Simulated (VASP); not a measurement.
# VRe in VASP: a series of runs

One slab, VRe, is run at these levels: PBEsol; tasks: single point.

All numbers are computed with VASP 6.6.1; they aren't measurements. Logs are shortened: lines on timing, memory, paths and dates and some standing lists are left out, and cuts for length are marked.

### 1 The structure

The cell holds a slab with vacuum, 2 atoms: a = 2.691 Å, b = 2.691 Å, c = 12.902 Å, α = 90.00°, β = 90.00°, γ = 90.00°.

The cell was built by a generator and needn't be a form met in nature.

### 2 Single point, PBEsol

The input, INCAR:

```
SYSTEM = VRe
PREC = Accurate
ENCUT = 520
EDIFF = 1E-6
ISMEAR = 0
SIGMA = 0.1
LREAL = .False.
LASPH = .True.
NELM = 60
ALGO = Normal
ISIF = 2
LWAVE = .False.
LCHARG = .False.
LDIPOL = .True.
IDIPOL = 3
DIPOL = 0.5 0.5 0.500
GGA = PS
NBANDS = 17
```

The input, KPOINTS:

```
Automatic mesh
0
Gamma
  6 6 1
  0 0 0
```

The input, POSCAR:

```
VRe
1.0
    2.6905100000      0.0000000000      0.0000000000
    0.0000000000      2.6905100000      0.0000000000
    0.0000000000      0.0000000000     12.9024800000
Re V
1 1
Direct
    0.0000000000      0.0000000000      0.4262746100
    0.5000000000      0.5000000000      0.5737253900
```

Potentials or basis: VASP PAW PBE potentials, release 64 (Re, V_sv).

On the command line:

```
$ cat potpaw_PBE.64/Re/POTCAR potpaw_PBE.64/V_sv/POTCAR > POTCAR
$ mpirun -np 1 vasp_std > vasp.out
```

OUTCAR:

```text
SYSTEM = VRe
   PREC = Accurate
   ENCUT = 520
   EDIFF = 1E-6
   ISMEAR = 0
   LREAL = .False.
   LASPH = .True.
   NELM = 60
   ISIF = 2
   GGA = PS

 ion  position               nearest neighbor table
   1  0.000  0.000  0.426-   2 2.69   2 2.69   2 2.69   2 2.69
   2  0.500  0.500  0.574-   1 2.69   1 2.69   1 2.69   1 2.69

  LATTYP: Found a simple tetragonal cell.
 ALAT       =     2.6905100000
 C/A-ratio  =     4.7955517727

  Lattice vectors:

 A1 = (   2.6905100000,   0.0000000000,   0.0000000000)
 A2 = (   0.0000000000,   2.6905100000,   0.0000000000)
 A3 = (   0.0000000000,   0.0000000000,  12.9024800000)

Analysis of symmetry for initial positions (statically):
=====================================================================
 Subroutine PRICEL returns:
 Original cell was already a primitive cell.

 Routine SETGRP: Setting up the symmetry group for a
 simple tetragonal supercell.

 Subroutine GETGRP returns: Found  8 space group operations
 (whereof  8 operations were pure point group operations)
 out of a pool of 16 trial point group operations.

The static configuration has the point symmetry C_4v.

Analysis of symmetry for dynamics (positions and initial velocities):
=====================================================================
 Subroutine PRICEL returns:
 Original cell was already a primitive cell.

 Routine SETGRP: Setting up the symmetry group for a
 simple tetragonal supercell.

 Subroutine GETGRP returns: Found  8 space group operations
 (whereof  8 operations were pure point group operations)
 out of a pool of 16 trial point group operations.

The dynamic configuration has the point symmetry C_4v.

 Subroutine INISYM returns: Found  8 space group operations
 (whereof  8 operations are pure point group operations),
 and found     1 'primitive' translations

----------------------------------------------------------------------------------------

                                     Primitive cell

  volume of cell :      93.3990

  direct lattice vectors                    reciprocal lattice vectors
     2.690510000  0.000000000  0.000000000     0.371676745  0.000000000  0.000000000
     0.000000000  2.690510000  0.000000000     0.000000000  0.371676745  0.000000000
     0.000000000  0.000000000 12.902480000     0.000000000  0.000000000  0.077504480

  length of vectors
     2.690510000  2.690510000 12.902480000     0.371676745  0.371676745  0.077504480

  position of ions in fractional coordinates (direct lattice)
     0.000000000  0.000000000  0.426274610
     0.500000000  0.500000000  0.573725390

  ion indices of the primitive-cell ions
   primitive index   ion index
                 1           1
                 2           2

----------------------------------------------------------------------------------------

 KPOINTS: Automatic mesh

Automatic generation of k-mesh.
 Grid dimensions read from file:
 generate k-points for:    6    6    1

 Generating k-lattice:

  Cartesian coordinates                     Fractional coordinates (reciprocal lattice)
     0.061946124  0.000000000  0.000000000     0.166666667  0.000000000  0.000000000
     0.000000000  0.061946124  0.000000000     0.000000000  0.166666667  0.000000000
     0.000000000  0.000000000  0.077504480     0.000000000  0.000000000  1.000000000

  Length of vectors
     0.061946124  0.061946124  0.077504480

  Shift w.r.t. Gamma in fractional coordinates (k-lattice)
     0.000000000  0.000000000  0.000000000

 Subroutine IBZKPT returns following result:
 ===========================================

 Found     10 irreducible k-points:

 Following reciprocal coordinates:
            Coordinates               Weight
  0.000000  0.000000  0.000000      1.000000
  0.166667  0.000000  0.000000      4.000000
  0.333333  0.000000  0.000000      4.000000
  0.500000  0.000000  0.000000      2.000000
  0.166667  0.166667  0.000000      4.000000
  0.333333  0.166667  0.000000      8.000000
  0.500000  0.166667  0.000000      4.000000
  0.333333  0.333333  0.000000      4.000000
  0.500000  0.333333  0.000000      4.000000
  0.500000  0.500000  0.000000      1.000000
   k-points           NKPTS =     10   k-points in BZ     NKDIM =     10   number of bands    NBANDS=     17
   number of dos      NEDOS =    301   number of ions     NIONS =      2
   total plane-waves  NPLWV =  38400
   dimension x,y,z NGX =    20 NGY =   20 NGZ =   96
   dimension x,y,z NGXF=    40 NGYF=   40 NGZF=  192
   ions per type =               1   1
   NGX,Y,Z   is equivalent  to a cutoff of  12.36, 12.36, 12.37 a.u.
   NGXF,Y,Z  is equivalent  to a cutoff of  24.72, 24.72, 24.74 a.u.
 SYSTEM =  VRe
   PREC   = accura    normal or accurate (medium, high low for compatibility)
   ISTART =      0    job   : 0-new  1-cont  2-samecut
   ICHARG =      2    charge: 1-file 2-atom 10-const
   ISPIN  =      1    spin polarized calculation?
   LNONCOLLINEAR =      F non collinear calculations
   LSORBIT =      F    spin-orbit coupling
   LASPH  =      T    aspherical Exc in radial PAW
   ENCUT  =  520.0 eV  38.22 Ry    6.18 a.u.   5.00  5.00 23.99*2*pi/ulx,y,z
   NELM   =     60;   NELMIN=  2; NELMDL= -5     # of ELM steps
   EDIFF  = 0.1E-05   stopping-criterion for ELM
   LREAL  =      F    real-space projection
   EDIFFG = 0.1E-04   stopping-criterion for IOM
   NSW    =      0    number of steps for IOM
   IBRION =     -1    ionic relax: 0-MD 1-quasi-New 2-CG
   NFREE  =      0    steps in history (QN), initial steepest desc. (CG)
   ISIF   =      2    stress and relaxation
   ISYM   =      2    0-nonsym 1-usesym 2-fastsym
   POTIM  = 0.5000    time-step for ionic-motion
   TEBEG  =    0.0;   TEEND  =   0.0 temperature during run
   PSTRESS=    0.0 pullay stress
   NELECT =      20.0000    total number of electrons
   NUPDOWN=      -1.0000    fix difference up-down
   EMIN   =  10.00;   EMAX   =-10.00  energy-range for DOS
   EFERMI =   0.00;   METHOD = LEGACY
   ISMEAR =     0;   SIGMA  =   0.10  broadening in eV -4-tet -1-fermi 0-gaus
   EFERMI_NEDOS =   21; number of points for ismear=-14 and -15
   IALGO  =     38    algorithm
   IMIX   =      4    mixing-type and parameters
     AMIX     =   0.40;   BMIX     =  1.00
     AMIX_MAG =   1.60;   BMIX_MAG =  1.00
  volume/ion in A,a.u.               =      46.70       315.14
  Fermi-wavevector in a.u.,A,eV,Ry     =   0.979424  1.850843 13.051676  0.959271
  Thomas-Fermi vector in A             =   2.110276
   LORBIT       =      0    0 simple, 1 ext, 2 COOP (PROOUT), +10 PAW based schemes
   GGA     = PS    functional components
   LHFCALC =     F    Hartree Fock is set to
   AEXX    =    0.0000 exact exchange contribution
   IVDW    =     0    specifies the selected vdW correction
   LEPSILON=     F    determine dielectric tensor
   LRPA    =     F    only Hartree local field effects (RPA)
 non-spin polarized calculation
 Gauss-broadening in eV      SIGMA  =   0.10
  energy-cutoff  :      520.00
  volume of cell :       93.40
 maximum number of plane-waves:      2541
   NGX = 11   NGY = 11   NGZ = 47

 dipolmoment           0.000000      0.000000      0.091782 electrons x Angstroem

 number of electron      19.9999983 magnetization

 dipolmoment           0.000000      0.000000     -0.008399 electrons x Angstroem

 Free energy of the ion-electron system (eV)
  ---------------------------------------------------
  ext. energy  EPLUGINS =         0.00000000
  ---------------------------------------------------
  free energy    TOTEN  =       -19.66306504 eV

  energy without entropy =      -19.63749189  energy(sigma->0) =      -19.65027846

 E-fermi :  -0.2644     XC(G=0):  -5.7276

 val. band max:       -0.3149559951   @ k =   0.3333   0.1667   0.0000
 cond. band min:      -0.2642588144   @ k =   0.1667   0.0000   0.0000
 fundamental gap:      0.0506971807
 Fermi energy:        -0.2643840009

 k-point     1 :       0.0000    0.0000    0.0000
  band No.  band energies     occupation
      1     -64.2548      2.00000
      2     -38.3508      2.00000
      3     -37.8961      2.00000
      4     -37.8961      2.00000
      5      -7.7603      2.00000
      6      -4.8998      2.00000
[... 9 lines left out ...]
     16       2.2151      0.00000
     17       2.8632      0.00000

 k-point     2 :       0.1667    0.0000    0.0000
  band No.  band energies     occupation
      1     -64.2406      2.00000
      2     -38.3382      2.00000
      3     -38.0106      2.00000
      4     -37.8863      2.00000
      5      -6.9861      2.00000
      6      -4.5315      2.00000
[... 9 lines left out ...]
     16       2.4956      0.00000
     17       3.2911      0.00000

 k-point     3 :       0.3333    0.0000    0.0000
  band No.  band energies     occupation
      1     -64.2122      2.00000
      2     -38.3132      2.00000
      3     -38.2354      2.00000
      4     -37.8667      2.00000
      5      -5.6337      2.00000
      6      -4.1159      2.00000
[... 9 lines left out ...]
     16       2.4376      0.00000
     17       4.7337      0.00000

 k-point     4 :       0.5000    0.0000    0.0000
  band No.  band energies     occupation
      1     -64.1980      2.00000
      2     -38.3459      2.00000
      3     -38.3006      2.00000
      4     -37.8569      2.00000
      5      -5.0655      2.00000
      6      -4.4020      2.00000
[... 9 lines left out ...]
     16       2.5292      0.00000
     17       5.1250      0.00000

 k-point     5 :       0.1667    0.1667    0.0000
  band No.  band energies     occupation
      1     -64.2266      2.00000
      2     -38.3260      2.00000
      3     -38.0036      2.00000
      4     -37.9956      2.00000
      5      -6.1580      2.00000
      6      -3.8091      2.00000
[... 9 lines left out ...]
     16       2.0864      0.00000
     17       4.1026      0.00000

 k-point     6 :       0.3333    0.1667    0.0000
  band No.  band energies     occupation
      1     -64.1984      2.00000
      2     -38.3015      2.00000
      3     -38.2221      2.00000
      4     -37.9775      2.00000
      5      -4.7652      2.00000
      6      -3.6254      2.00000
[... 9 lines left out ...]
     16       3.0404      0.00000
     17       5.5254      0.00000

 k-point     7 :       0.5000    0.1667    0.0000
  band No.  band energies     occupation
      1     -64.1843      2.00000
      2     -38.3314      2.00000
      3     -38.2892      2.00000
      4     -37.9665      2.00000
      5      -4.1605      2.00000
      6      -3.9877      2.00000
[... 9 lines left out ...]
     16       4.3692      0.00000
     17       5.6219      0.00000

 k-point     8 :       0.3333    0.3333    0.0000
  band No.  band energies     occupation
      1     -64.1708      2.00000
      2     -38.2782      2.00000
      3     -38.1992      2.00000
      4     -38.1914      2.00000
      5      -4.4757      2.00000
      6      -3.4719      2.00000
[... 9 lines left out ...]
     16       4.6855      0.00000
     17       7.2078      0.00000

 k-point     9 :       0.5000    0.3333    0.0000
  band No.  band energies     occupation
      1     -64.1568      2.00000
      2     -38.3024      2.00000
      3     -38.2665      2.00000
      4     -38.1819      2.00000
      5      -4.8768      2.00000
      6      -3.7210      2.00000
[... 9 lines left out ...]
     16       5.6751      0.00000
     17       7.5190      0.00000

 k-point    10 :       0.5000    0.5000    0.0000
  band No.  band energies     occupation
      1     -64.1430      2.00000
      2     -38.2879      2.00000
      3     -38.2879      2.00000
      4     -38.2550      2.00000
      5      -5.5402      2.00000
      6      -3.6460      2.00000
[... 9 lines left out ...]
     16       4.9241      0.00000
     17       9.7910      0.00000

------------------------ aborting loop because EDIFF is reached ----------------------------------------

 vacuum level on the upper side and lower side of the slab       (xc-potential included)        -0.711        -0.324

  FORCE on cell =-STRESS in cart. coord.  units (eV):
  Direction    XX          YY          ZZ          XY          YZ          ZX
  --------------------------------------------------------------------------------------
  -------------------------------------------------------------------------------------
  Total       -5.9444533     -5.9444533     -1.6357104      0.0000000     -0.0000000      0.0000000
  in kB     -101.9717997   -101.9717997    -28.0591541      0.0000000     -0.0000000      0.0000000
  external PRESSURE =     -77.3342512 kB  Pullay stress =       0.0000000 kB

 VOLUME and BASIS-vectors are now :
 -----------------------------------------------------------------------------
  energy-cutoff  :      520.00
  volume of cell :       93.40
      direct lattice vectors                 reciprocal lattice vectors
     2.690510000  0.000000000  0.000000000     0.371676745  0.000000000  0.000000000
     0.000000000  2.690510000  0.000000000     0.000000000  0.371676745  0.000000000
     0.000000000  0.000000000 12.902480000     0.000000000  0.000000000  0.077504480

 POSITION                                       TOTAL-FORCE (eV/Angst)
 -----------------------------------------------------------------------------------
      0.00000      0.00000      5.50000         0.000000      0.000000      0.850690
      1.34526      1.34526      7.40248         0.000000     -0.000000     -0.850690
 -----------------------------------------------------------------------------------
    total drift:                               -0.000000      0.000000      0.000072

  FREE ENERGIE OF THE ION-ELECTRON SYSTEM (eV)
  ---------------------------------------------------
  free  energy   TOTEN  =       -19.6630650422 eV

  energy  without entropy=      -19.6374918872  energy(sigma->0) =      -19.65027846

 vacuum level on the upper side and lower side of the slab         3.691         4.032
```

It took 16 s on 1 thread of Intel Xeon Platinum 8488C (Sapphire Rapids), shared host; peak memory 0.18 GiB.

What came out:

```yaml
Free_energy: -19.6631 eV
Largest_force: 0.851 eV/Å
Band_gap_on_the_k_mesh: none (metal or under the smearing width)
```

Forces in eV/Å, atoms in the order of the input:
```
Re   0.000  0.000  0.851
V    0.000  0.000 -0.851
```

Caveat: the k mesh is coarse (spacing up to 0.39 Å⁻¹), so the values aren't converged; the PAW data sets were made with another functional, which shifts forces and pressure a little. Spin-orbit coupling is left out, which matters for the levels of Re.

[end of part 1 of 2]
